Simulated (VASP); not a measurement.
Level of theory: exact exchange on PBE orbitals, VASP's PBE PAW potentials (set 64) (plane waves; VASP 6.6.1).

VASP input:

POSCAR:
```
AlN
1
    0.0000000000     2.1604020000     2.1604020000
    2.1604020000     0.0000000000     2.1604020000
    2.1604020000     2.1604020000     0.0000000000
Al N
1 1
Direct
  0.0000000000   0.0000000000   0.0000000000
  0.2500000000   0.2500000000   0.2500000000
```

INCAR:
```
! general
SYSTEM   = AlN
PREC     = Normal
ENCUT    = 500
LREAL    = .False.
LASPH    = .True.
ISYM     = 3

! electronic loop
EDIFF    = 1E-8   ! SCF stop (eV)
NELM     = 1
ALGO     = Eigenval

! smearing
ISMEAR   = 0   ! Gaussian
SIGMA    = 0.01   ! width (eV)

! functional
GGA      = PE
AGGAC    = 0.0
ALDAC    = 0.0
LHFCALC  = .True.
AEXX     = 1.0
PRECFOCK = Normal

! output
LWAVE    = .False.
LCHARG   = .False.
```

**KPOINTS**
```
Automatic
0
Gamma
 4 4 4
```

POTCAR, in this order: Al_GW N_GW_new (PBE.64 set). Program: vasp_std. Read from the step before: WAVECAR.

The run wrote:

### OSZICAR
```
       N       E                     dE             d eps       ncg     rms          rms(c)
EIG:   1    -0.258085571872E+02   -0.25809E+02    0.00000E+00     0   0.000E+00
   1 F= -.25808557E+02 E0= -.25808557E+02  d E =-.259664E-20
```

**OUTCAR**
```
------------------------ aborting loop because EDIFF is reached ----------------------------------------
  volume of cell :       20.17
      direct lattice vectors                 reciprocal lattice vectors
     0.000000000  2.160402000  2.160402000    -0.231438408  0.231438408  0.231438408
     2.160402000  0.000000000  2.160402000     0.231438408 -0.231438408  0.231438408
     2.160402000  2.160402000  0.000000000     0.231438408  0.231438408 -0.231438408
  FREE ENERGIE OF THE ION-ELECTRON SYSTEM (eV)
  ---------------------------------------------------
  free  energy   TOTEN  =       -25.8085571872 eV

  energy  without entropy=      -25.8085571872  energy(sigma->0) =      -25.80855719

  exchange ACFDT corr.  =         0.00000000  see jH, gK, PRB 81, 115126
```
(Selected blocks of OUTCAR.)

The energy is the exact-exchange total energy on fixed PBE orbitals; it holds no correlation energy.

The compound is AlN in the zinc blende structure, a metastable form; wurtzite is the usual one. This cell is one point of a volume scan, at 0.96 of the reference volume. The k-mesh is coarse (spacing up to 0.63 per Å, 2π included), so the numbers may not be converged in it.
